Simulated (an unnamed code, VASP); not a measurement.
**CrO2: VASP beside the unnamed code**

One calculation is typed for both programs; each brings its own data sets. How far apart do they land? The cell is taken from a series of runs on this material, whose earlier steps may have relaxed, scaled, displaced or heated it; both programs get it as it stands.

Method: plane waves, with VASP 6.6.1 beside it; LDA, DFT+U, in the unnamed code.

## (1) Starting point

The cell holds 3 atoms: 1 Cr and 2 O. Cell: a = 2.569 Å, b = 2.569 Å, c = 28.700 Å, α = 90.0°, β = 90.0°, γ = 120.0°. Vacuum lies along c.

## (2) the unnamed code: zone-centre phonons, LDA, DFT+U

The unnamed code runs on its default PAW (the set named soft_2) files.

Second derivatives magnify differences that forces hide, and they need a tight electronic threshold.

input.yaml reads:

```yaml
crystal:
  lattice:
    - [2.5690863727, 0.0, 0.0]
    - [-1.2845431863, 2.2248940632, 0.0]
    - [0.0, 0.0, 28.7]
  atoms:
    - { symbol: Cr, position: [0.3333333333, 0.6666666667, 0.3484320557] }
    - { symbol: O, position: [0.6666666667, 0.3333333333, 0.3880714752] }
    - { symbol: O, position: [0.6666666667, 0.3333333333, 0.3087926362] }
  periodic: [true, true, false]
kpoints:
  mp_grid: { grid: [18, 18, 1] }
hamiltonian:
  xc: lda
  hubbard: { sites: [{ species: Cr, l: d, u_eff: 3.7 }] }
scf:
  occupations: { method: fixed }
  convergence: { dr2_threshold: 1.0e-10 }
output:
  eigenvalues: true
phonons:
  method: dfpt
  dielectric: true
```

Run with:

```sh
$ dft run input.yaml --threads 8 --pin off --max-ram 14336MiB --backend cpu --events-out ev --progress --plain --runs-dir out
```

Numbers of over 12 decimals in the logs are rounded to 6 here.

What it wrote:

```text
Warning: phonons.dielectric: true without phonons.rigid_motions: the static dielectric tensor ε⁰ will be withheld (ε∞, Z* and the rows of modes are given); for a crystal or a slab, whose only rigid motions are the translations, set phonons.rigid_motions: translations
Warning: crystal.symmetry: narrowed to the stabiliser of the run's FFT grids — unitary ops 12 → 6. A phonons.method: dfpt run fills in the rows of the dynamical matrix that it does not solve by its symmetry operations, which is exact only for operations that map its FFT grids onto themselves: filled in by any other, the frequencies could depend on the order in which like atoms are typed, or, by more than the grids' own error, on where the crystal sits among the grids' points. Excluded: 6 operations. The run can therefore solve more perturbations, solve them on more k-points, or both, and cost more. [rest of the remark cut]
Cr: projections on atomic orbitals take those of the free atom [Ne] 3s2 3p6 3d5 4s1, of charge +0.00 (hamiltonian.pseudopotentials.projection_atoms); the dataset's partial waves leave at most 7.0e-7 of an orbital's norm unspanned inside its sphere
O: projections on atomic orbitals take those of the free atom [He] 2s2 2p4, of charge +0.00 (hamiltonian.pseudopotentials.projection_atoms); the dataset's partial waves leave at most 1.9e-8 of an orbital's norm unspanned inside its sphere
Engine: dft, aarch64-unknown-linux-gnu
Pseudopotentials: kind: paw
Pseudopotential: Cr, paw, valence charge 14, recommended cutoff 420 eV (normal), Cr.paw
Pseudopotential: O, paw, valence charge 6, recommended cutoff 420 eV (normal), O.paw
Functional definition: SPW92
  exchange = slater_x
  correlation = pw_c
Crystal: 3 atoms, lattice volume = 164.048 Å³
Basis set: ecut = 420 eV, 3281 PW (Γ), exchange–correlation on 36×36×384 points (8 copies of the dense FFT grid, shifted against one another)
Bands: 17, of which v1, the nominal top of the filled ones, is band 13 counted from 1 (12 counted from 0)
Symmetry: 12 space group operations
k-points: 91 of 324 (irreducible under 2 space group operations, time reversal used)
Non-local potential: Cr, projectors of the file, l = 0: 3, l = 1: 2, l = 2: 3, l = 3: 1
Non-local potential: O, projectors of the file, l = 0: 2, l = 1: 2, l = 2: 1
PAW form: soft (Blöchl's): semilocal exchange-correlation on the pseudo side does not see the compensation charge
PAW frozen core: Cr, regenerated for the run's functional, and the local potential with it (the file was generated under x = pbe(κ = 0.804, μ = 0.219515), c = pbe(β = 0.066725))
PAW frozen core: O, regenerated for the run's functional, and the local potential with it (the file was generated under x = pbe(κ = 0.804, μ = 0.219515), c = pbe(β = 0.066725))
PAW one-centre angular grid: Cr, 590 points (default); XC on 64 Gauss nodes
PAW one-centre angular grid: O, 110 points (default); XC on 64 Gauss nodes
Initial density: superposition of atomic densities (neutral atoms: chi_scale 0, normalization atom)
Initial wavefunctions: pseudopotential atomic-orbital guess
Functional: x = slater, c = lda
SCF iter   1: F=—  HF=-4436.655499 eV  |F-HF|=—  |Δ(HF+E_count)|=         —  Δρ=1.48e-1  dr2=3.76e1  ethr=3.10e-3  ⟨swp⟩=7.3  Hψ=10249  notcnv=0  defer=147
preconditioner: auto → Resta (q_TF=auto, 2.007 Å⁻¹)  ε∞=1.8  [insulator: Δε(μ)=1.364 eV  Ē_g=13.411 eV  n_scr=18 (ndim 8)  ℏωp=12.3 eV  f_vac=0.804  ε∞_Penn≈1.8  vacuum switching on, ρ_ref=1.3e-2 e/Å³]
SCF iter   2: F=—  HF=-4449.428437 eV  |F-HF|=—  |Δ(HF+E_count)|=    1.28e1  Δρ=3.66e-1  dr2=2.41e2  ethr=3.10e-3  ⟨swp⟩=6.5  Hψ=7617  notcnv=0  defer=176  recentre
SCF iter   3: F=—  HF=-4431.146004 eV  |F-HF|=—  |Δ(HF+E_count)|=    1.83e1  Δρ=7.55e-2  dr2=1.02e1  ethr=3.10e-3  ⟨swp⟩=6.0  Hψ=6693  notcnv=0  defer=164
SCF iter   4: F=—  HF=-4429.595083 eV  |F-HF|=—  |Δ(HF+E_count)|=    1.55e0  Δρ=1.53e-2  dr2=1.61e-1  ethr=3.10e-3  ⟨swp⟩=4.4  Hψ=5029  notcnv=0  defer=152
SCF iter   5: F=—  HF=-4429.557474 eV  |F-HF|=—  |Δ(HF+E_count)|=   3.76e-2  Δρ=4.33e-3  dr2=2.19e-2  ethr=6.19e-4  ⟨swp⟩=3.6  Hψ=4690  notcnv=0  defer=181
SCF iter   6: F=—  HF=-4429.565237 eV  |F-HF|=—  |Δ(HF+E_count)|=   7.76e-3  Δρ=7.52e-3  dr2=1.01e-1  ethr=8.41e-5  ⟨swp⟩=3.6  Hψ=3195  notcnv=0  defer=182  recentre
SCF iter   7: F=—  HF=-4429.553822 eV  |F-HF|=—  |Δ(HF+E_count)|=   1.14e-2  Δρ=1.68e-3  dr2=4.47e-3  ethr=8.41e-5  ⟨swp⟩=3.6  Hψ=3091  notcnv=0  defer=182
SCF iter   8: F=—  HF=-4429.553132 eV  |F-HF|=—  |Δ(HF+E_count)|=   6.91e-4  Δρ=5.16e-4  dr2=5.07e-4  ethr=1.72e-5  ⟨swp⟩=3.8  Hψ=3541  notcnv=0  defer=182
SCF iter   9: F=—  HF=-4429.553104 eV  |F-HF|=—  |Δ(HF+E_count)|=   2.74e-5  Δρ=2.10e-4  dr2=8.80e-5  ethr=1.95e-6  ⟨swp⟩=2.6  Hψ=2735  notcnv=0  defer=182
SCF iter  10: F=—  HF=-4429.553094 eV  |F-HF|=—  |Δ(HF+E_count)|=   1.04e-5  Δρ=3.24e-5  dr2=1.29e-6  ethr=3.39e-7  ⟨swp⟩=2.3  Hψ=2279  notcnv=0  defer=182
[...]
SCF iter  14: F=—  HF=-4429.553072 eV  |F-HF|=—  |Δ(HF+E_count)|=  5.26e-10  Δρ=6.10e-7  dr2=4.34e-10  ethr=8.30e-12  ⟨swp⟩=3.8  Hψ=3448  notcnv=0  defer=176
SCF iter  15: F=-4429.553072 eV  HF=-4429.553072 eV  |F-HF|=2.91e-11  |Δ(HF+E_count)|=  8.91e-11  Δρ=1.51e-7  dr2=2.52e-11  ethr=1.00e-12  ⟨swp⟩=17.6  Hψ=14532  notcnv=0
SCF 1 converged in 15 iterations: F = -4429.553072 eV  dr2 = 2.52e-11
  greatest PAW one-centre occupation: 1.000 electrons in one spin orbital (limit 2), on the Cr atom at site 0 (counted from 0), in its partial waves of l = 0
NSCF: frozen V_eff on 37 k-points
NSCF: frozen V_eff on 37 k-points
DFPT response loops at q = (0, 0, 0) (fractional): preconditioner auto → none (the input reference at scf.mixing.eps_inf says where Resta's filter doesn't serve); β = 0.50; Anderson in place of MSR1
DFPT response loops at Γ: preconditioner auto → none (the input reference at scf.mixing.eps_inf says where Resta's filter doesn't serve); β = 0.50; Broyden in place of MSR1
── the response to a field inside a basis, on 18×18×1 k-points: an SCF that follows is theirs, and a resumed run solves both again ──
Bands: 14, of which v1, the nominal top of the filled ones, is band 13 counted from 1 (12 counted from 0)
k-points: 90 of 324 (irreducible under 2 space group operations, time reversal used)
Initial density: handed on by an earlier stage of this run
Initial wavefunctions: pseudopotential atomic-orbital guess (no wavefunctions were taken with the density)
Eigensolver: Dense (90 Hₖ)
SCF iter   1: F=—  HF=-4429.553664 eV  |F-HF|=—  |Δ(HF+E_count)|=         —  Δρ=3.66e-4  dr2=3.74e-5  ethr=1.00e-1
preconditioner: auto → Resta (q_TF=auto, 2.007 Å⁻¹)  ε∞=3.0  [insulator: Δε(μ)=0.388 eV  Ē_g=8.707 eV  n_scr=18 (ndim 8)  ℏωp=12.3 eV  f_vac=0.818  ε∞_Penn≈3.0  vacuum switching on, ρ_ref=5.5e-3 e/Å³]
SCF iter   2: F=—  HF=-4429.553656 eV  |F-HF|=—  |Δ(HF+E_count)|=   7.81e-6  Δρ=2.00e-4  dr2=3.73e-5  ethr=1.44e-7
SCF iter   3: F=—  HF=-4429.553662 eV  |F-HF|=—  |Δ(HF+E_count)|=   5.97e-6  Δρ=2.38e-4  dr2=8.51e-5  ethr=1.43e-7  recentre
SCF iter   4: F=—  HF=-4429.553652 eV  |F-HF|=—  |Δ(HF+E_count)|=   9.97e-6  Δρ=3.35e-5  dr2=7.28e-7  ethr=1.43e-7
SCF iter   5: F=—  HF=-4429.553652 eV  |F-HF|=—  |Δ(HF+E_count)|=   1.18e-7  Δρ=3.83e-6  dr2=4.55e-8  ethr=2.80e-9
SCF iter   6: F=—  HF=-4429.553652 eV  |F-HF|=—  |Δ(HF+E_count)|=   2.79e-9  Δρ=5.66e-7  dr2=1.13e-9  ethr=1.75e-10
SCF iter   7: F=—  HF=-4429.553652 eV  |F-HF|=—  |Δ(HF+E_count)|=   1.80e-9  Δρ=5.30e-7  dr2=5.03e-10  ethr=4.34e-12
SCF iter   8: F=-4429.553652 eV  HF=-4429.553652 eV  |F-HF|=2.18e-11  |Δ(HF+E_count)|=  3.64e-10  Δρ=7.04e-8  dr2=7.88e-12  ethr=1.94e-12
SCF 1 converged in 8 iterations: F = -4429.553652 eV  dr2 = 7.88e-12
DFPT response loops at Γ: mixed as the last ones told, above
SCF converged after 15 iterations
Free energy (F): -4429.553072 eV
Harris-Foulkes:  -4429.553072 eV  (|F-HF|=2.91e-11)
Internal energy: -4429.553072 eV  (E = F + TS)
E sigma→0 (E₀):  -4429.553072 eV
Fermi energy:    -7.774348 eV
--- Per-component energies (eV) ---
  E_band       = -743.252625
  E_kinetic    = 692.072660
  E_local      = -67836.601124  (includes V_loc(G=0)·N_el)
  E_nonlocal   = 180.333543
  E_hartree    = 33447.286015
  E_xc         = -284.372394
  E_vxc        = -365.252362  (∫ρ·V_xc dr)
  E_hubbard    = 4.447048  (on-site DFT+U / exact-exchange correction)
  E_vhub       = 0.287872  (the Hubbard potential's part of the band-sum identity)
  E_paw        = -1431.948960  (= ΣΔE_a)
  E_vpaw       = -308.670262  (= ΣTr[D̂ρ^β])
  E_aug_tail   = 0.005214  (compensation charges beyond the density's cutoff)
  E_ewald      = 30798.665958
  E_core_change = 0.558968  (= ΣΔE_core)
  E_smearing   = -0.000000  (= −TS)
  E_closure    = 0.000000  (closes the sum)
  Σ components = -4429.553072   (vs F -4429.553072, Δ=0.00e0)
--- Band table (eV; the first three rows and the last of 91) ---
  k-point 0: bands = [... 9 lower, -10.8187, -10.8187, -10.2992, -7.7743, -5.7997, -5.7997, -5.4829, -5.4829]
  k-point 1: bands = [... 9 lower, -11.0660, -10.8887, -10.1205, -7.8372, -5.8313, -5.8277, -5.5126, -5.4160]
  k-point 2: bands = [... 9 lower, -11.4943, -11.0804, -9.9066, -8.0405, -5.9066, -5.8888, -5.5578, -5.2342]
  k-point 90: bands = [... 9 lower, -12.0667, -11.9280, -10.1518, -9.4370, -6.7294, -5.6789, -4.7181, -3.8991]
  the weakly bound empty levels are not read free of the cell's end (hubbard_term)
Occupation matrices written to <dir>
--- Phonons (Γ-DFPT): 6 representative perturbations + reference (Σ response iterations 59) ---
  ASR residual: 2.161e-4 → 0.000e0 eV/Å²; symmetrization residual: 9.544e-8 eV/Å²
  The last average, over the group as it would stand without the narrowing to the FFT grids, took up to 1.703e-9 eV/Å² of the zone centre's force constants
  ASR residual per site (eV/Å²): 3.57e-5 2.16e-4 2.16e-4
  Γ frequencies (cm⁻¹): 0.00 0.00 0.00 485.47 485.47 610.59 610.59 780.03 837.96
  ε∞ (high-frequency dielectric tensor):
        4.157532     0.000000     0.000000
        0.000000     4.157532     0.000000
        0.000000     0.000000     1.118170
  α∞ (the layer's polarisability for a field applied outside it; Å, Gaussian; ε∞ is over the cell's 28.700 Å):
        7.211404     0.000000     0.000000
        0.000000     7.211404     0.000000
        0.000000     0.000000     0.269885
  ε⁰ (static dielectric tensor): not given — the deck does not say what the cell's rigid motions are, and on a molecule in a box or a wire the rigid rotations would enter the sum over the modes at Γ. For a crystal or a slab, whose only rigid motions are the translations, set phonons.rigid_motions: translations.
  Born effective charges Z* (e; rows j = field, columns β = displacement):
    site 0:
         1.12256    0.00000    0.00000
         0.00000    1.12256    0.00000
         0.00000    0.00000    0.19716
    site 1:
        -0.56128   -0.00000   -0.00000
        -0.00000   -0.56128   -0.00000
        -0.00000    0.00000   -0.09858
    site 2:
        -0.56128   -0.00000   -0.00000
        -0.00000   -0.56128    0.00000
        -0.00000   -0.00000   -0.09858
  Z* charge neutrality: 1.298e-3 e pre-enforcement
  solved inside a basis spanned on kpoints, on 18×18×1 k-points, its susceptibility summed on 22×22×1: ε∞ is read to err by 2.0e-2, Z* by 1.6e-2 e (field_mesh: kpoints solves on kpoints); Z* is corrected for what the basis lacks
  optical modes at Γ without the LO–TO term, one row a degenerate level:
      ω (cm⁻¹)  modes    IR ((D/Å)²/amu)
        485.47      2             0.0000
        610.59      2             2.9354
        780.03      1             0.0000
        837.96      1             0.0453
```

Run time: 63 s. Hardware: 8 threads of Arm Neoverse V1, shared host.

The column dr2 measures how far the density is from self-consistency, as an energy; F and HF (Harris–Foulkes) agree once it is small.

(Part 1 of 2 ends here.)

[Lines on the potential files, build, host, timing and source positions are cut from VASP's logs without a mark.]

[Logs are printed without paths, hosts, clocks, repeated set-up lines and the standing remarks that a program may print on its own settings, such as how far it seeks lower states.]

[Hosts, paths, dates, database ids (printed as entryN), source tags and the programs' standing remarks are cut or masked in the printed files.]

[VASP runs that did not converge can be left out without a line of their own.]
